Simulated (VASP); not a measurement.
OSZICAR of a VASP run on Cs2AgBiBr6 (atoms displaced from the space group 225 structure):

**OSZICAR**
```
       N       E                     dE             d eps       ncg     rms          rms(c)
DAV:   1     0.560733547736E+03    0.56073E+03   -0.27589E+04   880   0.957E+02
DAV:   2     0.241915559883E+02   -0.53654E+03   -0.52437E+03  1032   0.252E+02
DAV:   3    -0.293710145865E+02   -0.53563E+02   -0.53340E+02   973   0.966E+01
DAV:   4    -0.307601360408E+02   -0.13891E+01   -0.13863E+01  1008   0.195E+01
DAV:   5    -0.307997535251E+02   -0.39617E-01   -0.39604E-01  1085   0.281E+00    0.739E+00
DAV:   6    -0.294048666015E+02    0.13949E+01   -0.25019E+00  1088   0.919E+00    0.498E+00
DAV:   7    -0.293032673510E+02    0.10160E+00   -0.11937E+00   976   0.432E+00    0.227E+00
DAV:   8    -0.293120230929E+02   -0.87557E-02   -0.11766E-01   925   0.182E+00    0.548E-01
DAV:   9    -0.293136998434E+02   -0.16768E-02   -0.11229E-02   968   0.700E-01    0.145E-01
DAV:  10    -0.293145951828E+02   -0.89534E-03   -0.21985E-03   877   0.197E-01    0.980E-02
DAV:  11    -0.293148603716E+02   -0.26519E-03   -0.31565E-04   976   0.852E-02    0.266E-02
DAV:  12    -0.293148982484E+02   -0.37877E-04   -0.61529E-05   925   0.395E-02    0.120E-02
DAV:  13    -0.293149053513E+02   -0.71029E-05   -0.22347E-05   944   0.189E-02    0.470E-03
DAV:  14    -0.293149053481E+02    0.31660E-08   -0.19557E-06   685   0.646E-03
   1 F= -.29314905E+02 E0= -.29314904E+02  d E =-.207512E-05
```

### Question
Which electronic solver shows in the log?

### Answer
It is blocked Davidson (ALGO = Normal, or the opening steps of other solvers). The INCAR had ALGO = Normal.

### Question
Can the final energy be trusted as converged?

### Answer
The run converged. It stopped with EDIFF = 1E-6, NELM = 100 (PBE GGA, plane waves, VASP's PBE PAW potentials (set 64)).

The structure comes from a computed database's Cs2AgBiBr6 entry; how it stands against other phases isn't given here. The cell was not relaxed at this level, atoms are displaced from their ideal sites. The k-mesh is coarse (spacing up to 0.47 per Å, 2π included), so the numbers may not be converged in it.
